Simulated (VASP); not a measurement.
All values below come from PBEsol GGA, VASP's PBE PAW potentials (set 64) (plane waves; VASP 6.6.1).

Input for VASP

**POSCAR**
```
GaN
1
    4.5855310815     0.0000000000     0.0000000000
    0.0000000000     3.2435443328     0.0000000000
    0.0000000000     0.0000000000     3.1290662975
Ga N
2 2
Direct
  0.0000000000   0.0000000000   0.0000000000
  0.5000000000   0.5000000000   0.5000000000
  0.2500000000   0.0000000000   0.5000000000
  0.7500000000   0.5000000000   0.0000000000
```

INCAR:
```
! general
SYSTEM             =GaN
PREC               =Accurate
ENCUT              =620   ! plane-wave cut-off (eV)
LREAL              =F
LASPH              =T   ! aspherical one-centre terms

! electronic loop
EDIFF              =1E-6
NELM               =100   ! most electronic steps
ALGO               =Normal   ! blocked Davidson
LMAXMIX            =4   ! l cut-off of mixed one-centre charges

! smearing
ISMEAR             =0
SIGMA              =0.05

! functional
GGA                =PS   ! PBEsol

! ions
IBRION             =2   ! conjugate gradients
NSW                =30   ! most ionic steps
ISIF               =3   ! ions, shape and volume
EDIFFG             =-0.01   ! ionic stop

! output
LWAVE              =F
LCHARG             =F

! other
LATTICE_CONSTRAINTS=.FALSE. .FALSE. .TRUE.
```

**KPOINTS**
```
Automatic mesh
0
Gamma
5 7 7
0 0 0
```

POTCAR, in this order: Ga_d N (PBE.64 set). Program: vasp_std.

What VASP printed:

### OUTCAR
```
 ion  position               nearest neighbor table
   1  0.000  0.000  0.000-   3 1.94   3 1.94   4 1.99   4 1.99
   2  0.500  0.500  0.500-   4 1.94   4 1.94   3 1.99   3 1.99
   3  0.250  0.000  0.500-   1 1.94   1 1.94   2 1.99   2 1.99
   4  0.750  0.500  0.000-   2 1.94   2 1.94   1 1.99   1 1.99
  LATTYP: Found a simple orthorhombic cell.
 ALAT       =     3.1290662975
 B/A-ratio  =     1.0365853659
 C/A-ratio  =     1.4654630633
 Subroutine PRICEL returns following result:
  LATTYP: Found a body centered orthorhombic cell.
 ALAT       =     3.1290662975
 B/A-ratio  =     1.0365853659
 C/A-ratio  =     1.4654630633
 Subroutine GETGRP returns: Found  4 space group operations
The static configuration has the point symmetry C_2v.
The dynamic configuration has the point symmetry C_2v.
 Subroutine INISYM returns: Found  4 space group operations
 Subroutine IBZKPT returns following result:
 Found     48 irreducible k-points:

 Following reciprocal coordinates:
            Coordinates               Weight
  0.000000  0.000000  0.000000      1.000000
  0.200000  0.000000  0.000000      2.000000
  0.400000  0.000000  0.000000      2.000000
  0.000000  0.142857  0.000000      2.000000
  0.200000  0.142857  0.000000      4.000000
  0.400000  0.142857  0.000000      4.000000
  0.000000  0.285714  0.000000      2.000000
  0.200000  0.285714  0.000000      4.000000
  0.400000  0.285714  0.000000      4.000000
  0.000000  0.428571  0.000000      2.000000
  0.200000  0.428571  0.000000      4.000000
  0.400000  0.428571  0.000000      4.000000
  0.000000  0.000000  0.142857      2.000000
  0.200000  0.000000  0.142857      4.000000
  0.400000  0.000000  0.142857      4.000000
  0.000000  0.142857  0.142857      4.000000
  0.200000  0.142857  0.142857      8.000000
...
```

### OSZICAR
```
       N       E                     dE             d eps       ncg     rms          rms(c)
DAV:   1     0.275994162024E+03    0.27599E+03   -0.20812E+04  2358   0.332E+03
DAV:   2     0.592009842122E+01   -0.27007E+03   -0.26097E+03  2312   0.549E+02
DAV:   3    -0.282872001856E+02   -0.34207E+02   -0.33761E+02  2424   0.160E+02
DAV:   4    -0.297422860082E+02   -0.14551E+01   -0.14508E+01  2980   0.348E+01
DAV:   5    -0.297659890444E+02   -0.23703E-01   -0.23697E-01  2418   0.407E+00    0.101E+01
DAV:   6    -0.261718974524E+02    0.35941E+01   -0.13213E+01  3880   0.570E+01    0.306E+00
DAV:   7    -0.262436687312E+02   -0.71771E-01   -0.14813E+00  2166   0.109E+01    0.258E+00
DAV:   8    -0.262229979355E+02    0.20671E-01   -0.31658E-01  3722   0.792E+00    0.103E+00
DAV:   9    -0.261965813119E+02    0.26417E-01   -0.12289E-01  3648   0.590E+00    0.312E-01
DAV:  10    -0.261974458174E+02   -0.86451E-03   -0.61872E-03  2322   0.834E-01    0.129E-01
DAV:  11    -0.261973402687E+02    0.10555E-03   -0.94607E-04  3238   0.581E-01    0.245E-02
DAV:  12    -0.261973483209E+02   -0.80522E-05   -0.13267E-04  2262   0.913E-02    0.153E-02
DAV:  13    -0.261973479328E+02    0.38810E-06   -0.14966E-05  3072   0.937E-02    0.436E-03
DAV:  14    -0.261973479346E+02   -0.18463E-08   -0.17592E-06  1696   0.325E-02
   1 F= -.26197348E+02 E0= -.26197348E+02  d E =-.261973E+02
       N       E                     dE             d eps       ncg     rms          rms(c)
DAV:   1    -0.262390676056E+02   -0.41720E-01   -0.37108E+00  2832   0.229E+01    0.144E+00
DAV:   2    -0.262164147222E+02    0.22653E-01   -0.26289E-01  2902   0.868E+00    0.735E-01
DAV:   3    -0.262020616997E+02    0.14353E-01   -0.30231E-02  3406   0.318E+00    0.167E-01
DAV:   4    -0.262017191146E+02    0.34259E-03   -0.78713E-03  2294   0.860E-01    0.742E-02
DAV:   5    -0.262016640846E+02    0.55030E-04   -0.45637E-04  2694   0.230E-01    0.453E-02
DAV:   6    -0.262016516794E+02    0.12405E-04   -0.31507E-05  3218   0.791E-02    0.720E-03
DAV:   7    -0.262016516969E+02   -0.17511E-07   -0.17596E-05  2988   0.565E-02    0.447E-03
DAV:   8    -0.262016513702E+02    0.32668E-06   -0.92038E-07  1224   0.124E-02
   2 F= -.26201651E+02 E0= -.26201651E+02  d E =-.430344E-02
       N       E                     dE             d eps       ncg     rms          rms(c)
DAV:   1    -0.262097599075E+02   -0.81082E-02   -0.53878E-01  2868   0.836E+00    0.555E-01
DAV:   2    -0.262063384598E+02    0.34214E-02   -0.37555E-02  2956   0.328E+00    0.282E-01
DAV:   3    -0.262042551393E+02    0.20833E-02   -0.42923E-03  3270   0.118E+00    0.693E-02
DAV:   4    -0.262041869995E+02    0.68140E-04   -0.10969E-03  2370   0.324E-01    0.215E-02
DAV:   5    -0.262041795212E+02    0.74783E-05   -0.77195E-05  2652   0.995E-02    0.130E-02
DAV:   6    -0.262041780897E+02    0.14315E-05   -0.48982E-06  2388   0.305E-02    0.365E-03
DAV:   7    -0.262041778778E+02    0.21190E-06   -0.22884E-06  1424   0.231E-02
   3 F= -.26204178E+02 E0= -.26204178E+02  d E =-.682994E-02
       N       E                     dE             d eps       ncg     rms          rms(c)
DAV:   1    -0.262041810942E+02   -0.30045E-05   -0.55719E-04  2818   0.266E-01    0.183E-02
DAV:   2    -0.262041770765E+02    0.40178E-05   -0.39968E-05  2864   0.107E-01    0.921E-03
DAV:   3    -0.262041748946E+02    0.21819E-05   -0.43921E-06  2338   0.392E-02    0.229E-03
DAV:   4    -0.262041748671E+02    0.27519E-07   -0.16140E-06  1414   0.129E-02
   4 F= -.26204175E+02 E0= -.26204175E+02  d E =-.682693E-02
       N       E                     dE             d eps       ncg     rms          rms(c)
DAV:   1    -0.262047374535E+02   -0.56256E-03   -0.29279E-02  2922   0.208E+00    0.144E-01
DAV:   2    -0.262044513035E+02    0.28615E-03   -0.17732E-03  3000   0.777E-01    0.718E-02
DAV:   3    -0.262043345928E+02    0.11671E-03   -0.24863E-04  3604   0.308E-01    0.186E-02
DAV:   4    -0.262043280612E+02    0.65316E-05   -0.64847E-05  2364   0.808E-02    0.408E-03
DAV:   5    -0.262043282714E+02   -0.21024E-06   -0.42326E-06  2366   0.253E-02
   5 F= -.26204328E+02 E0= -.26204328E+02  d E =-.153404E-03
       N       E                     dE             d eps       ncg     rms          rms(c)
DAV:   1    -0.262043497348E+02   -0.21674E-04   -0.95252E-04  2924   0.377E-01    0.258E-02
DAV:   2    -0.262043407383E+02    0.89965E-05   -0.56254E-05  3020   0.141E-01    0.131E-02
DAV:   3    -0.262043368148E+02    0.39235E-05   -0.75565E-06  3072   0.561E-02    0.316E-03
DAV:   4    -0.262043366968E+02    0.11802E-06   -0.23028E-06  1750   0.159E-02
   6 F= -.26204337E+02 E0= -.26204337E+02  d E =-.161830E-03
```

File OUTCAR:
```
------------------------ aborting loop because EDIFF is reached ----------------------------------------
  FORCE on cell =-STRESS in cart. coord.  units (eV):
  Direction    XX          YY          ZZ          XY          YZ          ZX
  --------------------------------------------------------------------------------------
  Total       -1.9391148     -2.6848951      0.0110244      0.0000000      0.0000000      0.0000000
  in kB      -66.4032749    -91.9418604      0.3775214      0.0000000      0.0000000      0.0000000
  external PRESSURE =     -52.6558713 kB  Pullay stress =       0.0000000 kB
  volume of cell :       46.79
      direct lattice vectors                 reciprocal lattice vectors
     4.585531082  0.000000000  0.000000000     0.218077248  0.000000000  0.000000000
     0.000000000  3.243544333  0.000000000     0.000000000  0.308304712  0.000000000
     0.000000000  0.000000000  3.145684291     0.000000000  0.000000000  0.317895856
  FREE ENERGIE OF THE ION-ELECTRON SYSTEM (eV)
  ---------------------------------------------------
  free  energy   TOTEN  =       -26.2043366968 eV

  energy  without entropy=      -26.2043366968  energy(sigma->0) =      -26.20433670

 reached required accuracy - stopping structural energy minimisation
```
(Selected blocks of OUTCAR.)

CONTCAR:
```
GaN
   1.00000000000000
     4.5855310815000001    0.0000000000000000    0.0000000000000000
     0.0000000000000000    3.2435443328000000    0.0000000000000000
     0.0000000000000000    0.0000000000000000    3.1456842914963925
  Ga              N
     2     2
Direct
     0.9980730521464609    0.0000000000000000    0.0000000000000000
     0.4980730521464611    0.5000000000000000    0.5000000000000000
     0.2519269478535389    0.0000000000000000    0.5000000000000000
     0.7519269478535391    0.5000000000000000    0.0000000000000000
```

The compound is GaN in the zinc blende structure, a metastable form; wurtzite is the usual one. This cell is a film held at an in-plane strain of +2 % and +2 %. Symmetry was kept, so distortions that lower it aren't found.
